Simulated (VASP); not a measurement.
Level of theory: r2SCAN meta-GGA, VASP's PBE PAW potentials (set 64) (plane waves; VASP).

VASP input:

POSCAR:
```
ZnS
2.6912530
 -0.0050000004   1.0000000748   1.0000000748
  1.0000000748  -0.0050000004   1.0000000748
  0.9950000744   0.9950000744   0.0000000000
Zn S
1 1
direct
  0.0000000000   0.0000000000   0.0000000000
  0.2500000000   0.2500000000   0.2500000000
```

File KPOINTS:
```
Automatic mesh
0
Gamma
8 8 8
0 0 0
```

### INCAR
```
# general
SYSTEM =ZnS
PREC   =Accurate
ENCUT  =480
LREAL  =.FALSE.   # projection in real space or not
LASPH  =.TRUE.

# electronic loop
EDIFF  =1E-7
NELM   =100
ALGO   =Normal
LMAXMIX=4   # l cut-off of mixed one-centre charges
LMIXTAU=.TRUE.

# smearing
ISMEAR =0   # Gaussian
SIGMA  =0.05   # width (eV)

# functional
METAGGA=R2SCAN

# ions
ISIF   =2

# output
LWAVE  =.FALSE.
LCHARG =.FALSE.
```

POTCAR, in this order: Zn S (PBE.64 set). Program: vasp_std.

Output

**OUTCAR**
```
 ion  position               nearest neighbor table
   1  0.000  0.000  0.000-   2 2.32   2 2.32   2 2.34   2 2.34
   2  0.250  0.250  0.250-   1 2.32   1 2.32   1 2.34   1 2.34
  LATTYP: Found a body centered orthorhombic cell.
 ALAT       =     3.7869767430
 B/A-ratio  =     1.0100502513
 C/A-ratio  =     1.4213201632
 Subroutine PRICEL returns:
 Original cell was already a primitive cell.
 Subroutine GETGRP returns: Found  4 space group operations
The static configuration has the point symmetry C_2v.
The dynamic configuration has the point symmetry C_2v.
 Subroutine INISYM returns: Found  4 space group operations
 Subroutine IBZKPT returns following result:
 Found     95 irreducible k-points:

 Following reciprocal coordinates:
            Coordinates               Weight
  0.000000  0.000000  0.000000      1.000000
  0.125000  0.000000  0.000000      4.000000
  0.250000  0.000000  0.000000      4.000000
  0.375000  0.000000  0.000000      4.000000
  0.500000  0.000000  0.000000      2.000000
  0.125000  0.125000  0.000000      2.000000
  0.250000  0.125000  0.000000      4.000000
  0.375000  0.125000  0.000000      4.000000
  0.500000  0.125000  0.000000      4.000000
 -0.375000  0.125000  0.000000      4.000000
 -0.250000  0.125000  0.000000      4.000000
 -0.125000  0.125000  0.000000      2.000000
  0.250000  0.250000  0.000000      2.000000
  0.375000  0.250000  0.000000      4.000000
  0.500000  0.250000  0.000000      4.000000
 -0.375000  0.250000  0.000000      4.000000
 -0.250000  0.250000  0.000000      2.000000
  0.375000  0.375000  0.000000      2.000000
  0.500000  0.375000  0.000000      4.000000
 -0.375000  0.375000  0.000000      2.000000
  0.500000  0.500000  0.000000      1.000000
 -0.000000 -0.000000  0.125000      4.000000
...
```

File OSZICAR:
```
       N       E                     dE             d eps       ncg     rms          rms(c)
DAV:   1     0.750585578356E+02    0.75059E+02   -0.90354E+03  2470   0.162E+03
DAV:   2    -0.159194433605E+02   -0.90978E+02   -0.87299E+02  2695   0.286E+02
DAV:   3    -0.218617851322E+02   -0.59423E+01   -0.59145E+01  3025   0.754E+01
DAV:   4    -0.219330954002E+02   -0.71310E-01   -0.71287E-01  2775   0.872E+00
DAV:   5    -0.219340879871E+02   -0.99259E-03   -0.99256E-03  2975   0.101E+00    0.750E+00
DAV:   6    -0.188455458813E+02    0.30885E+01   -0.20491E+00  2840   0.487E+01    0.679E+00
DAV:   7    -0.187864448592E+02    0.59101E-01   -0.67596E-01  2590   0.166E+01    0.355E+00
DAV:   8    -0.188431717005E+02   -0.56727E-01   -0.12947E-01  2520   0.525E+00    0.156E+00
DAV:   9    -0.188294234384E+02    0.13748E-01   -0.12535E-01  2480   0.407E+00    0.395E-01
DAV:  10    -0.188532084356E+02   -0.23785E-01   -0.46630E-02  2475   0.241E+00    0.153E-01
DAV:  11    -0.188642886514E+02   -0.11080E-01   -0.44867E-03  2580   0.877E-01    0.595E-02
DAV:  12    -0.188529838125E+02    0.11305E-01   -0.41727E-03  2480   0.881E-01    0.948E-02
DAV:  13    -0.188644897366E+02   -0.11506E-01   -0.26180E-03  2490   0.624E-01    0.196E-02
DAV:  14    -0.188646042671E+02   -0.11453E-03   -0.70573E-05  2935   0.101E-01    0.103E-02
DAV:  15    -0.188646054115E+02   -0.11443E-05   -0.25509E-06  2705   0.185E-02    0.789E-03
DAV:  16    -0.188646075847E+02   -0.21732E-05   -0.10010E-06  2750   0.257E-02    0.482E-03
DAV:  17    -0.188646097999E+02   -0.22153E-05   -0.11947E-06  2530   0.205E-02    0.347E-03
DAV:  18    -0.188646095693E+02    0.23068E-06   -0.23535E-07  1874   0.985E-03    0.232E-03
DAV:  19    -0.188646095773E+02   -0.80245E-08   -0.23193E-08  1355   0.200E-03
   1 F= -.18864610E+02 E0= -.18864610E+02  d E =-.351196E-14
```

OUTCAR:
```
------------------------ aborting loop because EDIFF is reached ----------------------------------------
  FORCE on cell =-STRESS in cart. coord.  units (eV):
  Direction    XX          YY          ZZ          XY          YZ          ZX
  --------------------------------------------------------------------------------------
  Total        0.0690023      0.0690023      0.0675598      0.1778560      0.0000000      0.0000000
  in kB        2.8359027      2.8359027      2.7766176      7.3096441      0.0000000      0.0000000
  external PRESSURE =       2.8161410 kB  Pullay stress =       0.0000000 kB
  volume of cell :       38.98
      direct lattice vectors                 reciprocal lattice vectors
    -0.013456266  2.691253201  2.691253201    -0.184862739  0.184862739  0.185787053
     2.691253201 -0.013456266  2.691253201     0.184862739 -0.184862739  0.185787053
     2.677796935  2.677796935  0.000000000     0.186720656  0.186720656 -0.185787053
  FREE ENERGIE OF THE ION-ELECTRON SYSTEM (eV)
  ---------------------------------------------------
  free  energy   TOTEN  =       -18.8646095773 eV

  energy  without entropy=      -18.8646095773  energy(sigma->0) =      -18.86460958
```
(Selected blocks of OUTCAR.)

The compound is ZnS in the zinc blende structure. This cell was strained or had an atom moved on purpose.
